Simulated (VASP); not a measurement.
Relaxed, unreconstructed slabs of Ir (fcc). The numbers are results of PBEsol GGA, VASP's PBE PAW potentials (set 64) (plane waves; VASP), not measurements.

Slab and bulk use different k-meshes, so the surface energy is good to a few per cent at best.

Problem. Order the faces (210) [12 atoms], (211) [12 atoms], (111) [5 atoms], (100) [6 atoms] by surface energy, lowest first.

Solution. (111) [5 atoms] (2.65 J/m²), (211) [12 atoms] (3.13 J/m²), (100) [6 atoms] (3.22 J/m²), (210) [12 atoms] (3.53 J/m²). (211) and (100) lie within the few per cent of uncertainty of each other, so their order isn't settled.

Problem. And what are their work functions?

Solution. (210) [12 atoms] 5.10 eV, (211) [12 atoms] 5.41 eV, (111) [5 atoms] 5.65 eV, (100) [6 atoms] 5.66 eV.

Runs of the series that failed, ran out of time, didn't relax or are held back are left out, and each face is given by its thickest slab.

The cell is a thin slab with vacuum, built from Ir (fcc).
